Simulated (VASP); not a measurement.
These are PBE GGA, VASP's PBE PAW potentials (set 64) (plane waves; VASP 6.6.1) values and carry that method's errors.

VASP ran on this input.

KPOINTS:
```
Regular mesh
0
Gamma
  4 4 4
0 0 0
```

**INCAR**
```
SYSTEM=Ga8As4P4
PREC=Accurate; ENCUT=400; LREAL=Auto
LASPH=.True.
EDIFF=1E-6; NELM=100; ALGO=Normal
LMAXMIX=4
ISMEAR=0; SIGMA=0.05
GGA=PE
LWAVE=.True.; LCHARG=.False.
```

### POSCAR
```
Ga8As4P4
1
    0.0000000000     5.6214374157     5.6214374157
    5.6200689571     0.0005055295     5.6209318862
    5.6200689571     5.6209318862     0.0005055295
Ga As P
8 4 4
Direct
  0.9948482279   0.9952907235   0.0046513081
  0.9925594691   0.0026391082   0.5026391082
  0.0021623145   0.5026391082   0.0026391082
  0.9948482279   0.5046513081   0.4952907235
  0.5052097406   0.0046513081   0.9952907235
  0.5070751844   0.9974688737   0.4974688737
  0.4979870683   0.4974688737   0.9974688737
  0.5052097406   0.4952907235   0.5046513081
  0.1250972386   0.1249027614   0.1249027614
  0.1251274715   0.1250381727   0.6250381727
  0.1250972386   0.6249027614   0.6249027614
  0.6247961830   0.6250381727   0.1250381727
  0.1249299418   0.6250429487   0.1250429487
  0.6250338962   0.1249661038   0.1249661038
  0.6249841609   0.1250429487   0.6250429487
  0.6250338962   0.6249661038   0.6249661038
```

POTCAR, in this order: Ga_d As P (PBE.64 set). Program: vasp_std.

The resulting files:

### OSZICAR
```
       N       E                     dE             d eps       ncg     rms          rms(c)
DAV:   1     0.139408157498E+04    0.13941E+04   -0.53259E+04  3300   0.207E+03
DAV:   2     0.210488768617E+03   -0.11836E+04   -0.11470E+04  3248   0.594E+02
DAV:   3    -0.482541752266E+02   -0.25874E+03   -0.24378E+03  3816   0.190E+02
DAV:   4    -0.695900896230E+02   -0.21336E+02   -0.20924E+02  3610   0.545E+01
DAV:   5    -0.710489505411E+02   -0.14589E+01   -0.14512E+01  4530   0.146E+01    0.101E+01
DAV:   6    -0.695430668202E+02    0.15059E+01   -0.33244E+00  4258   0.139E+01    0.590E+00
DAV:   7    -0.694133128522E+02    0.12975E+00   -0.15450E+00  3636   0.505E+00    0.224E+00
DAV:   8    -0.694155867444E+02   -0.22739E-02   -0.27625E-01  3730   0.894E+00    0.314E-01
DAV:   9    -0.694206753899E+02   -0.50886E-02   -0.68747E-02  3736   0.221E+00    0.213E-01
DAV:  10    -0.694211187289E+02   -0.44334E-03   -0.16690E-02  4276   0.906E-01    0.151E-01
DAV:  11    -0.694220691869E+02   -0.95046E-03   -0.34419E-03  3538   0.712E-01    0.717E-02
DAV:  12    -0.694222565614E+02   -0.18737E-03   -0.13490E-03  3690   0.453E-01    0.222E-02
DAV:  13    -0.694223311078E+02   -0.74546E-04   -0.65436E-04  4340   0.122E-01    0.299E-02
DAV:  14    -0.694223322278E+02   -0.11200E-05   -0.45343E-05  4074   0.768E-02    0.176E-02
DAV:  15    -0.694223385941E+02   -0.63663E-05   -0.24600E-05  3368   0.461E-02    0.840E-03
DAV:  16    -0.694223375151E+02    0.10789E-05   -0.12207E-05  3912   0.367E-02    0.207E-03
DAV:  17    -0.694223378367E+02   -0.32158E-06   -0.45229E-06  2928   0.145E-02
   1 F= -.69422338E+02 E0= -.69422338E+02  d E =-.696959E-16
```

### OUTCAR
```
------------------------ aborting loop because EDIFF is reached ----------------------------------------
  FORCE on cell =-STRESS in cart. coord.  units (eV):
  Direction    XX          YY          ZZ          XY          YZ          ZX
  --------------------------------------------------------------------------------------
  Total        0.0081673      0.0236328      0.0236328      0.0000000     -0.0071202      0.0000000
  in kB        0.0368471      0.1066199      0.1066199      0.0000000     -0.0321227      0.0000000
  external PRESSURE =       0.0833623 kB  Pullay stress =       0.0000000 kB
  volume of cell :      355.13
      direct lattice vectors                 reciprocal lattice vectors
     0.000000000  5.621437416  5.621437416    -0.088966880  0.088945222  0.088945222
     5.620068957  0.000505529  5.620931886     0.088966880 -0.088961223  0.088961223
     5.620068957  5.620931886  0.000505529     0.088966880  0.088961223 -0.088961223
 POSITION                                       TOTAL-FORCE (eV/Angst)
 -----------------------------------------------------------------------------------
      5.61974      5.61912     11.18694         0.001453     -0.010019     -0.000191
      2.83970      8.40491      5.59470         0.008365      0.003717      0.003717
      2.83970      0.02724      2.83746         0.008365     -0.003717     -0.003717
      5.61974      8.37673      8.42934         0.001453     -0.000191     -0.010019
      5.61974      8.43447      2.86665         0.001453      0.010019      0.000191
      8.40165      5.64723      8.45745        -0.002479     -0.006904     -0.006904
      8.40165      8.40636      5.59615        -0.002479      0.006904      0.006904
      5.61974      5.67687      5.62426         0.001453      0.000191      0.010019
      1.40392      1.40536      1.40536        -0.009901      0.000000     -0.000000
      4.21548      4.21676      1.40654        -0.002018      0.004995      0.004995
      7.02399      4.21608      4.21608        -0.009901      0.000000     -0.000000
      4.21548      4.21540      7.02561        -0.002018     -0.004995     -0.004995
      4.21553      1.40546      4.21567        -0.000096      0.007315      0.007315
      1.40464      4.21608      4.21608         0.003223      0.000000     -0.000000
      4.21553      7.02670      4.21648        -0.000096     -0.007315     -0.007315
      7.02471      7.02680      7.02680         0.003223      0.000000     -0.000000
 -----------------------------------------------------------------------------------
    total drift:                                0.003195      0.000025      0.000024
  FREE ENERGIE OF THE ION-ELECTRON SYSTEM (eV)
  ---------------------------------------------------
  free  energy   TOTEN  =       -69.4223378367 eV

  energy  without entropy=      -69.4223378367  energy(sigma->0) =      -69.42233784
```
(Selected blocks of OUTCAR.)
